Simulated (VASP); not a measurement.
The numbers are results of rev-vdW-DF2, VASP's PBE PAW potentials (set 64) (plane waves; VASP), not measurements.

The input files of a VASP run:

POSCAR:
```
CdSe
1
    2.1794704326    -3.7749532767     0.0000000000
    2.1794704326     3.7749532767     0.0000000000
    0.0000000000     0.0000000000     7.1047940207
Cd Se
2 2
Direct
  0.6666670000   0.3333330000   0.5000512204
  0.3333330000   0.6666670000   0.0000512204
  0.6666670000   0.3333330000   0.8759487796
  0.3333330000   0.6666670000   0.3759487796
```

### KPOINTS
```
Regular mesh
0
Gamma
7 7 4
0 0 0
```

INCAR:
```
SYSTEM=CdSe
PREC=Accurate; ENCUT=520; LREAL=.False.
LASPH=.True.
EDIFF=1E-7; NELM=100; ALGO=Normal
LMAXMIX=4
ISMEAR=-5
GGA=MK; LUSE_VDW=.True.; AGGAC=0.0
PARAM1=0.1234568; PARAM2=0.7114; ZAB_VDW=-1.8867
ISIF=2
LWAVE=.False.; LCHARG=.True.; LORBIT=11
NEDOS=601
LEFG=.True.
```

POTCAR, in this order: Cd Se (PBE.64 set). Program: vasp_std.

Question: Predict the energy per atom (σ→0).

Answer: 
```yaml
energy per atom (σ→0): -55.2 kJ/mol of atoms
```

### OSZICAR
```
...
DAV:  10    -0.229004634898E+01   -0.11512E-04   -0.77068E-04  1140   0.332E-01    0.648E-02
DAV:  11    -0.229009558110E+01   -0.49232E-04   -0.17022E-04  1176   0.993E-02    0.214E-02
DAV:  12    -0.229007185677E+01    0.23724E-04   -0.10688E-04  1224   0.982E-02    0.557E-03
DAV:  13    -0.229007258245E+01   -0.72568E-06   -0.10589E-05  1200   0.200E-02    0.524E-03
DAV:  14    -0.229007240421E+01    0.17824E-06   -0.71855E-07  1230   0.601E-03    0.205E-03
DAV:  15    -0.229007255033E+01   -0.14611E-06   -0.19117E-07   824   0.261E-03    0.549E-04
DAV:  16    -0.229007250260E+01    0.47733E-07   -0.15639E-08   594   0.913E-04
   1 F= -.22900725E+01 E0= -.22900725E+01  d E =0.000000E+00
```

The compound is CdSe in the wurtzite structure. It was relaxed first.
